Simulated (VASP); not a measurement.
Cost and result of VASP (PAW) for the bulk modulus of Li$_{2}$O (antifluorite). Static lattice, third-order Birch-Murnaghan fit over five volumes. The cost counts the five points of the equation of state, all on the same mesh and cut-off. With PBE it took about 50 core-seconds. Costs are core time on shared hosts, one run each; read them as rough ratios.

```
level     k-mesh  cut-off (eV)  bulk modulus (GPa)         cost over PBE
------  --------  ------------  ------------------  --------------------
LDA     10×10×10           520                93.7  within a factor of 2
PBEsol  10×10×10           520                83.6  within a factor of 2
PBE     10×10×10           520                80.7             reference
r2SCAN  10×10×10           520                92.6         about 6 times
SCAN    10×10×10           520                 ___                   ___
```

### Question
Fill in the missing entries.

### Answer

- SCAN, bulk modulus (GPa): 89.2
- SCAN, cost over PBE: about 8 times

SCAN's energies scatter more about the fit (0.04 meV/atom) than those of the other levels, so its small difference from r2SCAN in bulk modulus is not firm.

Left out are levels that failed, ran on another kind of processor or have no fit band path; at most nine are shown.

The compound is Li2O in the antifluorite structure.
